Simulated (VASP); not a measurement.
Level of theory: PBE GGA, VASP's PBE PAW potentials (set 64) (plane waves; VASP).

A VASP calculation is set up with these files.

**INCAR**
```
SYSTEM = HfS2
PREC = Accurate; ENCUT = 400; LREAL = F
LASPH = T
EDIFF = 1E-6; NELM = 100; ALGO = Normal
LMAXMIX = 6
ISMEAR = 0; SIGMA = 0.05
GGA = PE
ISIF = 2
LWAVE = F; LCHARG = F
```

**KPOINTS**
```
Automatic
0
Gamma
 7 7 4
```

File POSCAR:
```
HfS2
11.5890120
  0.1554727875  -0.2638356057   0.0000000000
  0.1554727875   0.2638356057   0.0000000000
  0.0000000000   0.0000000000   0.5000000000
Hf S
1 2
direct
  0.0000000000   0.0000000000   0.0000000000
  0.3333330000   0.6666670000   0.2500000000
  0.6892050000   0.3558710000   0.7500000000
```

POTCAR, in this order: Hf_pv S (PBE.64 set). Program: vasp_std.

What VASP printed:

**OSZICAR**
```
       N       E                     dE             d eps       ncg     rms          rms(c)
DAV:   1     0.814118834070E+02    0.81412E+02   -0.98631E+03  3018   0.106E+03
DAV:   2    -0.199324203097E+02   -0.10134E+03   -0.99074E+02  3887   0.236E+02
DAV:   3    -0.244470341961E+02   -0.45146E+01   -0.45064E+01  4097   0.467E+01
DAV:   4    -0.244981556354E+02   -0.51121E-01   -0.51108E-01  4094   0.582E+00
DAV:   5    -0.244992689126E+02   -0.11133E-02   -0.11131E-02  4175   0.762E-01    0.531E+01
DAV:   6    -0.229098947821E+02    0.15894E+01   -0.52015E+00  3600   0.117E+01    0.388E+01
DAV:   7    -0.228689975872E+02    0.40897E-01   -0.18024E+00  4090   0.849E+00    0.336E+00
DAV:   8    -0.228095800784E+02    0.59418E-01   -0.27833E-01  3649   0.344E+00    0.190E+00
DAV:   9    -0.228063421779E+02    0.32379E-02   -0.33157E-02  4128   0.115E+00    0.782E-01
DAV:  10    -0.228064055436E+02   -0.63366E-04   -0.27908E-03  3908   0.322E-01    0.358E-01
DAV:  11    -0.228065065126E+02   -0.10097E-03   -0.69288E-04  3992   0.162E-01    0.396E-01
DAV:  12    -0.228064563972E+02    0.50115E-04   -0.19337E-04  3712   0.785E-02    0.722E-02
DAV:  13    -0.228064576153E+02   -0.12181E-05   -0.95772E-06  4184   0.228E-02    0.100E-02
DAV:  14    -0.228064578256E+02   -0.21024E-06   -0.94124E-07  2885   0.673E-03
   1 F= -.22806458E+02 E0= -.22806458E+02  d E =-.654475E-14
```

### OUTCAR
```
------------------------ aborting loop because EDIFF is reached ----------------------------------------
  FORCE on cell =-STRESS in cart. coord.  units (eV):
  Direction    XX          YY          ZZ          XY          YZ          ZX
  --------------------------------------------------------------------------------------
  Total        1.6603757      2.7947377      1.8774331      0.3340955     -0.2129136      0.9175779
  in kB       41.6667775     70.1333543     47.1137874      8.3840554     -5.3430207     23.0264233
  external PRESSURE =      52.9713064 kB  Pullay stress =       0.0000000 kB
  volume of cell :       63.85
      direct lattice vectors                 reciprocal lattice vectors
     1.801776000 -3.057594000  0.000000000     0.277503974 -0.163527270  0.000000000
     1.801776000  3.057594000  0.000000000     0.277503974  0.163527270  0.000000000
     0.000000000  0.000000000  5.794506000     0.000000000  0.000000000  0.172577265
  FREE ENERGIE OF THE ION-ELECTRON SYSTEM (eV)
  ---------------------------------------------------
  free  energy   TOTEN  =       -22.8064578256 eV

  energy  without entropy=      -22.8064578256  energy(sigma->0) =      -22.80645783
```
(Selected blocks of OUTCAR.)

The compound is HfS2 in the 1T layered structure. The cell was not relaxed at this level, atoms are displaced from their ideal sites.
